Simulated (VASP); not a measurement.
A convergence study with VASP on NiO (rock salt, AFM-II order): one setting is varied, all else stays as given below, so the limit is that of these other settings. Each run relaxes cell and ions from the cell shown.

```yaml
crystal:
  lattice:
    - [4.18000, 2.09000, 2.09000]
    - [2.09000, 4.18000, 2.09000]
    - [2.09000, 2.09000, 4.18000]
  atoms:
    - { symbol: Ni, position: [0.00000, 0.00000, 0.00000], spin: 2.0 }
    - { symbol: Ni, position: [0.50000, 0.50000, 0.50000], spin: -2.0 }
    - { symbol: O, position: [0.25000, 0.25000, 0.25000] }
    - { symbol: O, position: [0.75000, 0.75000, 0.75000] }
```

These are PBE GGA, VASP's PBE PAW potentials (set 64) (plane waves; VASP) values and carry that method's errors. The tightest run used: 700 eV cut-off, 7×7×7 Γ-centred mesh, Gaussian smearing of 0.050 eV, potentials Ni O.

Gaps are read on the run's mesh, which can miss a band edge.

| setting | relaxed volume (Å³/atom) | E (eV/atom) | gap on the mesh (eV) | irreducible k-points |
|---|---|---|---|---|
| 2×2×2 mesh | 9.065 | -5.8288 | 1.423 | 4 |
| 3×3×3 mesh | 9.174 | -5.8772 | 1.342 | 6 |
| 4×4×4 mesh | 9.209 | -5.8651 | 0.957 | 13 |

These are the cheaper rows. Estimate the results at 7×7×7 mesh, and how far the last row shown lies from them.

```
quantity                  tightest run  last row shown is off by
------------------------  ------------  ------------------------
relaxed volume (Å³/atom)         9.194                     0.015
E (eV/atom)                    -5.8740                    0.0088
gap on the mesh (eV)             1.040                    -0.083
```

The compound is NiO in the rock salt, AFM-II order structure.
